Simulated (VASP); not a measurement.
Input:

```xyz
2
Lattice="3.1652 0.0000 0.0000 0.0000 3.1652 0.0000 0.0000 0.0000 3.1652" Properties=species:S:1:pos:R:3 pbc="T T T"
Cr     0.0000     0.0000     0.0000
Sb     1.5826     1.5826     1.5826
```

Method: PBEsol GGA, VASP's PBE PAW potentials (set 64) (plane waves; VASP). Run with 400 eV cut-off, Gaussian smearing of 0.050 eV, potentials Cr_pv Sb.

Unless said otherwise, spin-orbit coupling is left out, though it shifts the bands of the heavy elements here.

Q: What does the run give for the band gap (along the path) with the smallest direct gap where there is one?

A: 
```json
{
 "band gap (along the path)": "none (metal, semimetal or under 0.01 eV)"
}
```

The absolute energy has meaning only against runs of the same code, potentials and settings.

The structure was generated: CrSb was put into the CsCl type type (Pm-3m), which need not be its known phase. It was relaxed first, which changed the volume by -33 %. The run is not spin-polarised, so no magnetic state was tried. The electron count is odd and the run is not spin-polarised, which forces a metal.
